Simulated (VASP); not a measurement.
# Li (Fm-3m) in VASP: notebook

The runs below take Li through single point, with LDA.

Program: VASP 6.6.1. These are calculated values, not measurements. Logs are shortened: lines on timing, memory, paths and dates and some standing lists are left out, and cuts for length are marked.

## Step 1: The cell of the first run

Symmetry: Fm-3m, No. 225, cubic system. The conventional cell has a = 4.235 Å, b = 4.235 Å, c = 4.235 Å, α = 90.00°, β = 90.00°, γ = 90.00°. Within 3.9 Å of Li (site symmetry m-3m) lie 12 Li at 2.99 Å.

This isn't the form of Li at room conditions, which is bcc.

## Step 2: Single point, LDA

File INCAR:

```
ALGO = Normal ; EDIFF = 1E-6
ENCUT = 520 ; ISIF = 2
ISMEAR = -1 ; LASPH = True
LCHARG = False ; LREAL = False
LWAVE = False ; NBANDS = 8
NELM = 60 ; PREC = Accurate
SIGMA = 0.1
```

File KPOINTS:

```
k-points
0
Gamma
  12 12 12
```

File POSCAR:

```
Li
1.0
    0.0000000000      2.1175319377      2.1175319377
    2.1175319377      0.0000000000      2.1175319377
    2.1175319377      2.1175319377      0.0000000000
Li
1
Direct
    0.0000000000      0.0000000000      0.0000000000
```

Potentials or basis: VASP PAW LDA potentials, release 64 (Li_sv).

Run with:

```bash
cat potpaw_LDA.64/Li_sv/POTCAR > POTCAR
mpirun -np 1 vasp_std > vasp.out
```

OUTCAR:

```text
EDIFF = 1E-6
   ENCUT = 520
   ISIF = 2
   ISMEAR = -1
   LASPH = True
   LREAL = False
   NELM = 60
   PREC = Accurate

 ion  position               nearest neighbor table
   1  0.000  0.000  0.000-

  LATTYP: Found a face centered cubic cell.
 ALAT       =     4.2350638754

  Lattice vectors:

 A1 = (   0.0000000000,   2.1175319377,   2.1175319377)
 A2 = (   2.1175319377,   0.0000000000,   2.1175319377)
 A3 = (   2.1175319377,   2.1175319377,   0.0000000000)

Analysis of symmetry for initial positions (statically):
=====================================================================
 Subroutine PRICEL returns:
 Original cell was already a primitive cell.

 Routine SETGRP: Setting up the symmetry group for a
 face centered cubic supercell.

 Subroutine GETGRP returns: Found 48 space group operations
 (whereof 48 operations were pure point group operations)
 out of a pool of 48 trial point group operations.

The static configuration has the point symmetry O_h .

Analysis of symmetry for dynamics (positions and initial velocities):
=====================================================================
 Subroutine PRICEL returns:
 Original cell was already a primitive cell.

 Routine SETGRP: Setting up the symmetry group for a
 face centered cubic supercell.

 Subroutine GETGRP returns: Found 48 space group operations
 (whereof 48 operations were pure point group operations)
 out of a pool of 48 trial point group operations.

The dynamic configuration has the point symmetry O_h .

 Subroutine INISYM returns: Found 48 space group operations
 (whereof 48 operations are pure point group operations),
 and found     1 'primitive' translations

----------------------------------------------------------------------------------------

                                     Primitive cell

  volume of cell :      18.9898

  direct lattice vectors                    reciprocal lattice vectors
     0.000000000  2.117531938  2.117531938    -0.236123947  0.236123947  0.236123947
     2.117531938  0.000000000  2.117531938     0.236123947 -0.236123947  0.236123947
     2.117531938  2.117531938  0.000000000     0.236123947  0.236123947 -0.236123947

  length of vectors
     2.994642385  2.994642385  2.994642385     0.408978674  0.408978674  0.408978674

  position of ions in fractional coordinates (direct lattice)
     0.000000000  0.000000000  0.000000000

  ion indices of the primitive-cell ions
   primitive index   ion index
                 1           1

----------------------------------------------------------------------------------------

 KPOINTS: k-points

Automatic generation of k-mesh.
 Grid dimensions read from file:
 generate k-points for:   12   12   12

 Generating k-lattice:

  Cartesian coordinates                     Fractional coordinates (reciprocal lattice)
    -0.019676996  0.019676996  0.019676996     0.083333333  0.000000000  0.000000000
     0.019676996 -0.019676996  0.019676996     0.000000000  0.083333333  0.000000000
     0.019676996  0.019676996 -0.019676996     0.000000000  0.000000000  0.083333333

  Length of vectors
     0.034081556  0.034081556  0.034081556

  Shift w.r.t. Gamma in fractional coordinates (k-lattice)
     0.000000000  0.000000000  0.000000000

 Subroutine IBZKPT returns following result:
 ===========================================

 Found     72 irreducible k-points:

 Following reciprocal coordinates:
            Coordinates               Weight
  0.000000  0.000000  0.000000      1.000000
  0.083333  0.000000  0.000000      8.000000
  0.166667  0.000000  0.000000      8.000000
  0.250000  0.000000  0.000000      8.000000
  0.333333  0.000000  0.000000      8.000000
  0.416667  0.000000  0.000000      8.000000
[... 16 lines left out ...]
  0.500000  0.166667  0.000000     24.000000
 -0.416667  0.166667  0.000000     24.000000
 [... further k-points ...]
   k-points           NKPTS =     72   k-points in BZ     NKDIM =     72   number of bands    NBANDS=      8
   number of dos      NEDOS =    301   number of ions     NIONS =      1
   total plane-waves  NPLWV =  13824
   dimension x,y,z NGX =    24 NGY =   24 NGZ =   24
   dimension x,y,z NGXF=    48 NGYF=   48 NGZF=   48
   ions per type =               1
   NGX,Y,Z   is equivalent  to a cutoff of  13.32, 13.32, 13.32 a.u.
   NGXF,Y,Z  is equivalent  to a cutoff of  26.65, 26.65, 26.65 a.u.
 SYSTEM =  unknown system
   PREC   = accura    normal or accurate (medium, high low for compatibility)
   ISTART =      0    job   : 0-new  1-cont  2-samecut
   ICHARG =      2    charge: 1-file 2-atom 10-const
   ISPIN  =      1    spin polarized calculation?
   LNONCOLLINEAR =      F non collinear calculations
   LSORBIT =      F    spin-orbit coupling
   LASPH  =      T    aspherical Exc in radial PAW
   ENCUT  =  520.0 eV  38.22 Ry    6.18 a.u.   5.57  5.57  5.57*2*pi/ulx,y,z
   NELM   =     60;   NELMIN=  2; NELMDL= -5     # of ELM steps
   EDIFF  = 0.1E-05   stopping-criterion for ELM
   LREAL  =      F    real-space projection
   EDIFFG = 0.1E-04   stopping-criterion for IOM
   NSW    =      0    number of steps for IOM
   IBRION =     -1    ionic relax: 0-MD 1-quasi-New 2-CG
   NFREE  =      0    steps in history (QN), initial steepest desc. (CG)
   ISIF   =      2    stress and relaxation
   ISYM   =      2    0-nonsym 1-usesym 2-fastsym
   POTIM  = 0.5000    time-step for ionic-motion
   TEBEG  =    0.0;   TEEND  =   0.0 temperature during run
   PSTRESS=    0.0 pullay stress
   NELECT =       3.0000    total number of electrons
   NUPDOWN=      -1.0000    fix difference up-down
   EMIN   =  10.00;   EMAX   =-10.00  energy-range for DOS
   EFERMI =   0.00;   METHOD = LEGACY
   ISMEAR =    -1;   SIGMA  =   0.10  broadening in eV -4-tet -1-fermi 0-gaus
   EFERMI_NEDOS =   21; number of points for ismear=-14 and -15
   IALGO  =     38    algorithm
   IMIX   =      4    mixing-type and parameters
     AMIX     =   0.40;   BMIX     =  1.00
     AMIX_MAG =   1.60;   BMIX_MAG =  1.00
  volume/ion in A,a.u.               =      18.99       128.15
  Fermi-wavevector in a.u.,A,eV,Ry     =   0.884997  1.672402 10.656358  0.783220
  Thomas-Fermi vector in A             =   2.005972
   LORBIT       =      0    0 simple, 1 ext, 2 COOP (PROOUT), +10 PAW based schemes
   GGA     = CA    functional components
   LHFCALC =     F    Hartree Fock is set to
   AEXX    =    0.0000 exact exchange contribution
   IVDW    =     0    specifies the selected vdW correction
   LEPSILON=     F    determine dielectric tensor
   LRPA    =     F    only Hartree local field effects (RPA)
 non-spin polarized calculation
  energy-cutoff  :      520.00
  volume of cell :       18.99
 maximum number of plane-waves:       532
 NGX is ok and might be reduce to    24
   NGX = 11   NGY = 11   NGZ = 11

 number of electron       2.9999996 magnetization

 Free energy of the ion-electron system (eV)
  ---------------------------------------------------
  ext. energy  EPLUGINS =         0.00000000
  ---------------------------------------------------
  free energy    TOTEN  =        -2.05588694 eV

  energy without entropy =       -2.04017649  energy(sigma->0) =       -2.04803172

 E-fermi :   0.7482     XC(G=0):  -7.3107

 val. band max:        0.7327724147   @ k =   0.5000   0.0000   0.0000
 cond. band min:       0.8010006368   @ k =   0.5000   0.0833   0.0000
 fundamental gap:      0.0682282221
 Fermi energy:         0.7481559925

 k-point     1 :       0.0000    0.0000    0.0000
  band No.  band energies     occupation
      1     -44.7343      2.00000
      2      -2.7844      2.00000
      3      15.5670      0.00000
      4      15.5671      0.00000
      5      15.5671      0.00000
      6      19.8064      0.00000
      7      19.8064      0.00000
      8      19.8064      0.00000

 k-point     2 :       0.0833    0.0000    0.0000
  band No.  band energies     occupation
      1     -44.7325      2.00000
      2      -2.6599      2.00000
      3      14.2751      0.00000
      4      15.2958      0.00000
      5      15.2958      0.00000
      6      18.9963      0.00000
      7      20.2949      0.00000
      8      20.2949      0.00000

 k-point     3 :       0.1667    0.0000    0.0000
  band No.  band energies     occupation
      1     -44.7277      2.00000
      2      -2.2862      2.00000
      3      11.7097      0.00000
      4      14.7665      0.00000
      5      14.7665      0.00000
      6      19.1498      0.00000
      7      21.0181      0.00000
      8      21.0181      0.00000

 k-point     4 :       0.2500    0.0000    0.0000
  band No.  band energies     occupation
      1     -44.7212      2.00000
      2      -1.6665      2.00000
      3       9.0965      0.00000
      4      14.2958      0.00000
      5      14.2958      0.00000
      6      19.5533      0.00000
      7      20.2708      0.00000
      8      20.2708      0.00000

 k-point     5 :       0.3333    0.0000    0.0000
  band No.  band energies     occupation
      1     -44.7147      2.00000
      2      -0.8202      2.00000
      3       6.7541      0.00000
      4      13.9856      0.00000
      5      13.9856      0.00000
      6      19.1448      0.00000
      7      19.1448      0.00000
      8      19.3489      0.00000
[... 177 lines left out ...]
 k-point    22 :       0.4167    0.1667    0.0000
  band No.  band energies     occupation
      1     -44.7094      2.00000
      2      -0.0074      1.99895
      3       6.3174      0.00000
      4      11.7354      0.00000
      5      12.3684      0.00000
      6      15.6218      0.00000
      7      20.1528      0.00000
      8      22.2206      0.00000

 k-point    23 :       0.5000    0.1667    0.0000
  band No.  band energies     occupation
      1     -44.7061      2.00000
      2       0.9987      0.15090
      3       4.5857      0.00000
      4      11.4943      0.00000
      5      11.9629      0.00000
      6      15.7557      0.00000
      7      21.2490      0.00000
      8      22.0897      0.00000

 k-point    24 :      -0.4167    0.1667    0.0000
  band No.  band energies     occupation
      1     -44.7056      2.00000
      2       1.2479      0.01341
      3       4.2036      0.00000
      4      10.9222      0.00000
      5      12.4821      0.00000
      6      16.1086      0.00000
      7      20.5949      0.00000
      8      23.0888      0.00000

 [... further k-points ...]

------------------------ aborting loop because EDIFF is reached ----------------------------------------

  FORCE on cell =-STRESS in cart. coord.  units (eV):
  Direction    XX          YY          ZZ          XY          YZ          ZX
  --------------------------------------------------------------------------------------
  -------------------------------------------------------------------------------------
  Total       -0.0138162     -0.0138162     -0.0138162     -0.0000000      0.0000000     -0.0000000
  in kB       -1.1656785     -1.1656785     -1.1656785     -0.0000000      0.0000000     -0.0000000
  external PRESSURE =      -1.1656785 kB  Pullay stress =       0.0000000 kB

 VOLUME and BASIS-vectors are now :
 -----------------------------------------------------------------------------
  energy-cutoff  :      520.00
  volume of cell :       18.99
      direct lattice vectors                 reciprocal lattice vectors
     0.000000000  2.117531938  2.117531938    -0.236123947  0.236123947  0.236123947
     2.117531938  0.000000000  2.117531938     0.236123947 -0.236123947  0.236123947
     2.117531938  2.117531938  0.000000000     0.236123947  0.236123947 -0.236123947

 POSITION                                       TOTAL-FORCE (eV/Angst)
 -----------------------------------------------------------------------------------
      0.00000      0.00000      0.00000        -0.000000     -0.000000     -0.000000
 -----------------------------------------------------------------------------------
    total drift:                               -0.000000      0.000000     -0.000000

  FREE ENERGIE OF THE ION-ELECTRON SYSTEM (eV)
  ---------------------------------------------------
  free  energy   TOTEN  =        -2.0558869425 eV

  energy  without entropy=       -2.0401764934  energy(sigma->0) =       -2.04803172
```

Wall time 4.5 s (1 thread of Intel Xeon Platinum 8259CL at 2.50GHz (Skylake/Cascade Lake), shared host); peak memory 0.12 GiB.

Results:

```yaml
Free_energy: -2.0559 eV
Band_gap_on_the_k_mesh: zero (an odd number of electrons rules out a gap without spin polarisation)
```

Caveat: the cutoff is under 1.25 times the usual one of these potentials, so pressure, stress and relaxed cells hold a basis-set (Pulay) error.

## Step 3: Single point, LDA (17.47 Å³/atom)

This run uses another cell than the first one, of 17.47 Å³/atom.

File INCAR:

```
  ALGO = Normal
  EDIFF = 1E-6
  ENCUT = 520
  ISIF = 2
  ISMEAR = -1
  LASPH = T
  LCHARG = T
  LELF = T
  LREAL = F
  LVHAR = T
  LWAVE = F
  NBANDS = 8
  NELM = 80
  PREC = Accurate
  SIGMA = 0.1
```

File KPOINTS:

```
k-points
0
Gamma
  14 14 14
```

File POSCAR:

```
Li
1.0
    0.0000000000      2.0594879018      2.0594879018
    2.0594879018      0.0000000000      2.0594879018
    2.0594879018      2.0594879018      0.0000000000
Li
1
Direct
    0.0000000000      0.0000000000      0.0000000000
```

Potentials or basis: VASP PAW LDA potentials, release 64 (Li_sv).

Run with:

```bash
cat potpaw_LDA.64/Li_sv/POTCAR > POTCAR
mpirun -np 1 vasp_std > vasp.out
```

It took 6.5 s on 1 thread of Intel Xeon Platinum 8259CL at 2.50GHz (Skylake/Cascade Lake), shared host; peak memory 0.12 GiB.

It converged, with:

```
Free energy            : -2.0500 eV
Band gap on the k mesh : zero (an odd number of electrons rules out a gap without spin polarisation)
```

Levels at points of the mesh, in eV from the Fermi level:
```
           k point  band 1  band 2  band 3  band 4  band 5  band 6
(0.00, 0.00, 0.00)  -45.37   -3.64   15.70   15.70   15.70   20.08
(0.50, 0.00, 0.00)  -45.33   -0.08    3.52   13.80   13.80   18.26
(0.50, 0.50, 0.00)  -45.32    1.62    5.35    9.21    9.21   11.72
```

Caveat: the cutoff is under 1.25 times the usual one of these potentials, so pressure, stress and relaxed cells hold a basis-set (Pulay) error.

## Step 4: Single point, LDA (18.23 Å³/atom)

This run uses another cell than the first one, of 18.23 Å³/atom.

File INCAR:

```
PREC     = Accurate       # precision mode
ENCUT    = 520            # plane-wave cutoff, eV
EDIFF    = 1E-7           # SCF threshold, eV
ISMEAR   = -1             # smearing method
SIGMA    = 0.1            # smearing width, eV
LREAL    = F              # projectors in reciprocal space
LASPH    = T              # aspherical terms in the spheres
NELM     = 100            # most SCF steps
ALGO     = Normal         # electronic algorithm
ISIF     = 2              # what is computed and relaxed
LWAVE    = F              # write WAVECAR
LCHARG   = F              # write CHGCAR
GGA      = CA             # functional
NBANDS   = 8              # bands
```

File KPOINTS:

```
regular mesh
0
Gamma
  14 14 14
```

File POSCAR:

```
Li
1.0
    0.0000000000      2.0889131330      2.0889131330
    2.0889131330      0.0000000000      2.0889131330
    2.0889131330      2.0889131330      0.0000000000
Li
1
Direct
    0.0000000000      0.0000000000      0.0000000000
```

Run with:

```bash
cat potpaw_LDA.64/Li_sv/POTCAR > POTCAR
mpirun -np 1 vasp_std > vasp.out
```

Wall time 7.3 s (1 thread of Intel Xeon Platinum 8259CL at 2.50GHz (Skylake/Cascade Lake), shared host); peak memory 0.12 GiB.

The run converged. Its results:

- Free energy: -2.0549 eV
- Band gap on the k mesh: zero (an odd number of electrons rules out a gap without spin polarisation)

Levels at points of the mesh, in eV from the Fermi level:
```
           k point  band 1  band 2  band 3  band 4  band 5  band 6
(0.00, 0.00, 0.00)  -45.44   -3.60   15.23   15.23   15.23   19.54
(0.50, 0.00, 0.00)  -45.41   -0.06    3.36   13.40   13.40   17.78
(0.50, 0.50, 0.00)  -45.40    1.59    5.18    8.95    8.95   11.41
```

Caveat: the cutoff is under 1.25 times the usual one of these potentials, so pressure, stress and relaxed cells hold a basis-set (Pulay) error.

## Step 5: Summary

| cell | k mesh | gap on the mesh (eV) |
| --- | --- | --- |
| a = 2.995 Å, angles 60.0°, 1 atom | 12 × 12 × 12 | none |
| a = 2.913 Å, angles 60.0°, 1 atom | 14 × 14 × 14 | none |
| a = 2.954 Å, angles 60.0°, 1 atom | 14 × 14 × 14 | none |

Alike in all rows: task single point; level LDA; potentials or basis VASP PAW LDA potentials, release 64 (Li_sv); no spin polarisation; cutoff (eV) 520; smearing fermi-dirac 0.1 eV.

Caveats: the cutoff is under 1.25 times the usual one of these potentials, so pressure, stress and relaxed cells hold a basis-set (Pulay) error.

Total energies depend on the potentials used, so only differences within one code and one set of settings carry meaning.
